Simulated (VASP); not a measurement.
# Sc6Te2Rh (P1) in VASP: notebook, part 2 of 2

VASP 6.6.1.

### 4 Single point, PBE

This run uses another cell than the first one, of 21.19 Å³/atom.

The input, INCAR:

```
PREC = Accurate ; ENCUT = 400
EDIFF = 1E-6 ; ISMEAR = -1
SIGMA = 0.05 ; LREAL = False
LASPH = True ; NELM = 120
ALGO = Normal ; ISIF = 2
LWAVE = False ; LCHARG = False
GGA = PE ; NBANDS = 56
GGA_COMPAT = False
```

The input, KPOINTS:

```
Automatic mesh
0
Gamma
  2 2 4
```

The input, POSCAR:

```
Sc6Te2Rh
1.0
    3.9485800000      6.4773090000     -0.1562600000
   -3.9927030000      6.5027820000     -0.0393560000
   -0.0581330000     -0.0561610000      3.7014690000
Sc Rh Te
6 1 2
Direct
    0.2598649017      0.7464064055     -0.0132582334
    0.7672884140      0.0061090267      0.0077779699
    0.9892624606      0.2507502718      0.9617704970
    0.5902718245      0.4141401532      0.4836476478
    0.3875035289      0.0047182371      0.4925973964
    0.9949302725      0.6070766337      0.5295456783
    0.0046036224      0.0089979410      0.5202495239
    0.3297201641      0.3195437621      1.0163781021
    0.6701852202      0.6620195554      0.9659658325
```

Potentials or basis: VASP PAW PBE potentials, release 64 (Sc_sv, Rh_pv, Te).

Command:

```sh
cat potpaw_PBE.64/Sc_sv/POTCAR potpaw_PBE.64/Rh_pv/POTCAR potpaw_PBE.64/Te/POTCAR > POTCAR
mpirun -np 1 vasp_std > vasp.out
```

OUTCAR:

```text
PREC = Accurate
   ENCUT = 400
   EDIFF = 1E-6
   ISMEAR = -1
   LREAL = False
   LASPH = True
   NELM = 120
   ISIF = 2
   GGA = PE

 ion  position               nearest neighbor table
   1  0.260  0.746  0.987-   7 2.65   9 2.88   7 2.89   8 3.06   6 3.11   5 3.14   4 3.17   5 3.18
                             4 3.27   2 3.34   6 3.40
   2  0.767  0.006  0.008-   7 2.57   7 2.61   9 3.03   3 3.04   8 3.09   6 3.28   4 3.30   6 3.32
                             1 3.34   4 3.37   5 3.39
   3  0.989  0.251  0.962-   7 2.42   7 2.75   8 2.86   9 2.97   2 3.04   4 3.16   6 3.19   5 3.30
                             5 3.31   4 3.38
   4  0.590  0.414  0.484-   9 2.83   8 2.90   9 2.97   8 3.16   3 3.16   1 3.17   7 3.25   1 3.27
                             2 3.30   2 3.37   3 3.38
   5  0.388  0.005  0.493-   8 2.85   7 2.90   8 2.96   9 3.03   1 3.14   1 3.18   9 3.22   3 3.30
                             3 3.31   2 3.39
   6  0.995  0.607  0.530-   9 2.87   8 3.02   9 3.04   7 3.10   1 3.11   8 3.18   3 3.19   2 3.28
                             2 3.32   1 3.40
   7  0.005  0.009  0.520-   3 2.42   2 2.57   2 2.61   1 2.65   3 2.75   1 2.89   5 2.90   6 3.10
                             4 3.25
   8  0.330  0.320  0.016-   5 2.85   3 2.86   4 2.90   5 2.96   6 3.02   1 3.06   2 3.09   4 3.16
                             6 3.18
   9  0.670  0.662  0.966-   4 2.83   6 2.87   1 2.88   3 2.97   4 2.97   5 3.03   2 3.03   6 3.04
                             5 3.22

  LATTYP: Found a triclinic cell.
 ALAT       =     7.5875709608
 B/A-ratio  =     1.0056998640
 C/A-ratio  =     0.4879494992
 COS(alpha) =     0.0098672733
 COS(beta)  =     0.0417098310
 COS(gamma) =     0.4552927915

  Lattice vectors:

 A1 = (  -3.9485800000,  -6.4773090000,   0.1562600000)
 A2 = (   3.9927030000,  -6.5027820000,   0.0393560000)
 A3 = (  -0.0581330000,  -0.0561610000,   3.7014690000)

Analysis of symmetry for initial positions (statically):
=====================================================================
 Subroutine PRICEL returns:
 Original cell was already a primitive cell.

 Routine SETGRP: Setting up the symmetry group for a
 triclinic supercell.

 Subroutine GETGRP returns: Found  1 space group operations
 (whereof  1 operations were pure point group operations)
 out of a pool of  2 trial point group operations.

The static configuration has the point symmetry C_1 .

Analysis of symmetry for dynamics (positions and initial velocities):
=====================================================================
 Subroutine PRICEL returns:
 Original cell was already a primitive cell.

 Routine SETGRP: Setting up the symmetry group for a
 triclinic supercell.

 Subroutine GETGRP returns: Found  1 space group operations
 (whereof  1 operations were pure point group operations)
 out of a pool of  2 trial point group operations.

The dynamic configuration has the point symmetry C_1 .

 Subroutine INISYM returns: Found  1 space group operations
 (whereof  1 operations are pure point group operations),
 and found     1 'primitive' translations

----------------------------------------------------------------------------------------

                                     Primitive cell

  volume of cell :     190.6810
[... 69 lines left out ...]
  0.500000  0.000000  0.500000      1.000000
  0.000000  0.500000  0.500000      1.000000
  0.500000  0.500000  0.500000      1.000000
   k-points           NKPTS =     12   k-points in BZ     NKDIM =     12   number of bands    NBANDS=     56
   number of dos      NEDOS =    301   number of ions     NIONS =      9
   total plane-waves  NPLWV =  60000
   dimension x,y,z NGX =    50 NGY =   50 NGZ =   24
   dimension x,y,z NGXF=   100 NGYF=  100 NGZF=   48
   ions per type =               6   1   2
   NGX,Y,Z   is equivalent  to a cutoff of  10.96, 10.89, 10.78 a.u.
   NGXF,Y,Z  is equivalent  to a cutoff of  21.91, 21.79, 21.55 a.u.
 SYSTEM =  unknown system
   PREC   = accura    normal or accurate (medium, high low for compatibility)
   ISTART =      0    job   : 0-new  1-cont  2-samecut
   ICHARG =      2    charge: 1-file 2-atom 10-const
   ISPIN  =      1    spin polarized calculation?
   LNONCOLLINEAR =      F non collinear calculations
   LSORBIT =      F    spin-orbit coupling
   LASPH  =      T    aspherical Exc in radial PAW
   ENCUT  =  400.0 eV  29.40 Ry    5.42 a.u.  12.37 12.44  6.04*2*pi/ulx,y,z
   NELM   =    120;   NELMIN=  2; NELMDL= -5     # of ELM steps
   EDIFF  = 0.1E-05   stopping-criterion for ELM
   LREAL  =      F    real-space projection
   EDIFFG = 0.1E-04   stopping-criterion for IOM
   NSW    =      0    number of steps for IOM
   IBRION =     -1    ionic relax: 0-MD 1-quasi-New 2-CG
   NFREE  =      0    steps in history (QN), initial steepest desc. (CG)
   ISIF   =      2    stress and relaxation
   ISYM   =      2    0-nonsym 1-usesym 2-fastsym
   POTIM  = 0.5000    time-step for ionic-motion
   TEBEG  =    0.0;   TEEND  =   0.0 temperature during run
   PSTRESS=    0.0 pullay stress
   NELECT =      93.0000    total number of electrons
   NUPDOWN=      -1.0000    fix difference up-down
   EMIN   =  10.00;   EMAX   =-10.00  energy-range for DOS
   EFERMI =   0.00;   METHOD = LEGACY
   ISMEAR =    -1;   SIGMA  =   0.05  broadening in eV -4-tet -1-fermi 0-gaus
   EFERMI_NEDOS =   21; number of points for ismear=-14 and -15
   IALGO  =     38    algorithm
   IMIX   =      4    mixing-type and parameters
     AMIX     =   0.40;   BMIX     =  1.00
     AMIX_MAG =   1.60;   BMIX_MAG =  1.00
  volume/ion in A,a.u.               =      21.19       142.98
  Fermi-wavevector in a.u.,A,eV,Ry     =   1.288645  2.435186 22.593922  1.660606
  Thomas-Fermi vector in A             =   2.420586
   LORBIT       =      0    0 simple, 1 ext, 2 COOP (PROOUT), +10 PAW based schemes
   GGA     = PE    functional components
   LHFCALC =     F    Hartree Fock is set to
   AEXX    =    0.0000 exact exchange contribution
   IVDW    =     0    specifies the selected vdW correction
   LEPSILON=     F    determine dielectric tensor
   LRPA    =     F    only Hartree local field effects (RPA)
 non-spin polarized calculation
  energy-cutoff  :      400.00
  volume of cell :      190.68
 maximum number of plane-waves:      3488
 NGX is ok and might be reduce to    50
   NGX = 25   NGY = 25   NGZ = 13

 number of electron      93.0000006 magnetization

 Free energy of the ion-electron system (eV)
  ---------------------------------------------------
  ext. energy  EPLUGINS =         0.00000000
  ---------------------------------------------------
  free energy    TOTEN  =       -57.54174497 eV

  energy without entropy =      -57.46299374  energy(sigma->0) =      -57.50236936

 E-fermi :   6.8135     XC(G=0): -10.7506

 val. band max:        6.7440580790   @ k =   0.5000   0.5000   0.5000
 cond. band min:       6.8310759187   @ k =   0.0000   0.5000   0.2500
 fundamental gap:      0.0870178398
 Fermi energy:         6.8134895342

 k-point     1 :       0.0000    0.0000    0.0000
  band No.  band energies     occupation
      1     -42.8449      2.00000
      2     -42.8416      2.00000
      3     -42.6791      2.00000
      4     -42.5404      2.00000
      5     -42.5334      2.00000
      6     -42.3742      2.00000
[... 697 lines left out ...]
     55       8.9016      0.00000
     56       9.0201      0.00000

------------------------ aborting loop because EDIFF is reached ----------------------------------------

  FORCE on cell =-STRESS in cart. coord.  units (eV):
  Direction    XX          YY          ZZ          XY          YZ          ZX
  --------------------------------------------------------------------------------------
  -------------------------------------------------------------------------------------
  Total        1.4719470      8.7251010      7.4209734      0.2621808      2.6217127      1.5237275
  in kB       12.3678835     73.3117646     62.3539664      2.2029469     22.0286712     12.8029634
  external PRESSURE =      49.3445382 kB  Pullay stress =       0.0000000 kB

 VOLUME and BASIS-vectors are now :
 -----------------------------------------------------------------------------
  energy-cutoff  :      400.00
  volume of cell :      190.68
      direct lattice vectors                 reciprocal lattice vectors
     3.948580000  6.477309000 -0.156260000     0.126219384  0.077517717  0.003158471
    -3.992703000  6.502782000 -0.039356000    -0.125690474  0.076601571 -0.000811771
    -0.058133000 -0.056161000  3.701469000     0.003992028  0.004086931  0.270287714

 POSITION                                       TOTAL-FORCE (eV/Angst)
 -----------------------------------------------------------------------------------
     -2.01144      6.48153      3.58241        -0.678301     -0.499108      0.287650
      3.00486      5.00925     -0.09135        -0.329163     -0.683360     -0.126262
      2.84910      7.98432      3.39551        -0.239634      0.306465      0.890154
      0.64908      6.48927      1.68167         0.585440     -0.409740      0.138264
      1.48261      2.51300      1.76260         0.395806     -0.193838      0.158043
      1.47390     10.36242      1.78074         0.205339      0.368825     -0.772303
     -0.04799      0.05911      1.92461         0.772982     -0.338822     -0.888625
      0.02513      4.21270     -0.00347        -0.322143      0.990270     -0.389731
     -0.05312      8.59172      3.44471        -0.390325      0.459309      0.702811
 -----------------------------------------------------------------------------------
    total drift:                                0.001236      0.000180      0.000558

  FREE ENERGIE OF THE ION-ELECTRON SYSTEM (eV)
  ---------------------------------------------------
  free  energy   TOTEN  =       -57.5417449678 eV

  energy  without entropy=      -57.4629937446  energy(sigma->0) =      -57.50236936
```

It took 2 min on 1 thread of Intel Xeon (Emerald Rapids), shared host; peak memory 0.27 GiB.

Results:

```yaml
Free_energy: -57.5417 eV
Pressure: 4.9 GPa
Largest_force: 1.226 eV/Å
Band_gap_on_the_k_mesh: zero (an odd number of electrons rules out a gap without spin polarisation)
```

Forces in eV/Å, atoms in the order of the input:
```
Sc  -0.678 -0.499  0.288
Sc  -0.329 -0.683 -0.126
Sc  -0.240  0.306  0.890
Sc   0.585 -0.410  0.138
Sc   0.396 -0.194  0.158
Sc   0.205  0.369 -0.772
Rh   0.773 -0.339 -0.889
Te  -0.322  0.990 -0.390
Te  -0.390  0.459  0.703
```

Stress tensor (GPa, compression positive):
```
1.24 0.22 1.28
0.22 7.33 2.20
1.28 2.20 6.24
```

Caveat: the k points lie up to 0.47 Å⁻¹ apart, too coarse for converged energies and pressures of a metal; spin-orbit coupling is left out, which moves the levels of the heavy elements; forces of over 1 eV/Å act on the atoms, so gaps and moduli don't describe the material at rest.

### 5 The runs side by side

```csv
cell,gap on the mesh (eV),pressure (GPa),largest force (eV/Å)
"a = 7.449, b = 7.491, c = 3.635 Å, angles 90.6, 92.4, 62.9°, 9 atoms, atomic positions A",none,11.7,2.51
"a = 7.533, b = 7.576, c = 3.676 Å, angles 90.6, 92.4, 62.9°, 9 atoms, atomic positions B",none,7.3,1.67
"a = 7.588, b = 7.631, c = 3.702 Å, angles 90.6, 92.4, 62.9°, 9 atoms, atomic positions C",none,4.9,1.23
```

Alike in all rows: task single point; level PBE; potentials or basis VASP PAW PBE potentials, release 64 (Sc_sv, Rh_pv, Te); no spin polarisation; k mesh 2 × 2 × 4; cutoff (eV) 400; smearing fermi-dirac 0.05 eV.

Caveats: all runs use coarse meshes; spin-orbit coupling is left out, which moves the levels of the heavy elements; forces of over 1 eV/Å act on the atoms, so gaps and moduli don't describe the material at rest.

Absolute energies hang on the potentials; compare differences alone.

The gap in the log of VASP goes by the Fermi energy; the results here count the filled bands.